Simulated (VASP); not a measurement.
Here is a VASP 6.6.1 calculation.

Contents of POSCAR:

```
Cd2SeO
1.0
    3.9884210428      0.0000000000      0.0000000000
    0.0000000000      4.0169413262      0.0000000000
    0.0000000000      0.0000000000      5.3610919832
O Cd Se
1 2 1
Direct
    0.0000000000      0.0000000000     -0.0009419409
    0.0000000000      0.5000000000      0.8133170738
    0.5000000000      0.0000000000      0.1885387105
    0.5000000000      0.5000000000      0.4990861566
```

Contents of INCAR.step1:

```
SYSTEM = Cd2SeO
PREC = Accurate
ENCUT = 520
ISMEAR = -1
SIGMA = 0.02
LREAL = .FALSE.
LASPH = .TRUE.
NELM = 60
NBANDS = 26
GGA = PE
ALGO = Normal
EDIFF = 1E-4
LWAVE = .TRUE.
LCHARG = .FALSE.
```

File INCAR.step2:

```
SYSTEM = Cd2SeO
PREC = Accurate
ENCUT = 520
EDIFF = 1E-6
ISMEAR = -1
SIGMA = 0.02
LREAL = .FALSE.
LASPH = .TRUE.
NELM = 60
ALGO = Normal
ISIF = 2
LWAVE = .FALSE.
LCHARG = .FALSE.
METAGGA = R2SCAN
LMIXTAU = .TRUE.
NBANDS = 26
ISTART = 1
```

File KPOINTS:

```
Automatic mesh
0
G
  6 6 6
  0 0 0
```

Potentials or basis: VASP PAW PBE potentials, release 64 (O, Cd, Se).

The run is started by

```bash
$ cat potpaw_PBE.64/O/POTCAR potpaw_PBE.64/Cd/POTCAR potpaw_PBE.64/Se/POTCAR > POTCAR
$ cp INCAR.step1 INCAR
$ mpirun -np 1 vasp_std > vasp.out
$ cp INCAR.step2 INCAR
$ mpirun -np 1 vasp_std > vasp.out
```

Q: Estimate the largest force.

A: 0.055 eV/Å.

Q: Estimate the pressure.

A: 1.2 GPa.

Q: Predict the band gap on the k mesh.

A: None (metal or under the smearing width).

Forces on the atoms (eV/Å):
```
O    0.000  0.000 -0.003
Cd   0.000  0.000 -0.052
Cd   0.000  0.000  0.055
Se   0.000  0.000  0.000
```

Caveat: the PAW data sets were made with another functional, which shifts forces and pressure a little.

The r2SCAN single point behind this (4 atoms in its input) took 5.1 min (wall time) on one MPI rank of Intel Xeon 6975P-C (Granite Rapids). The host was shared, so the time is rough.
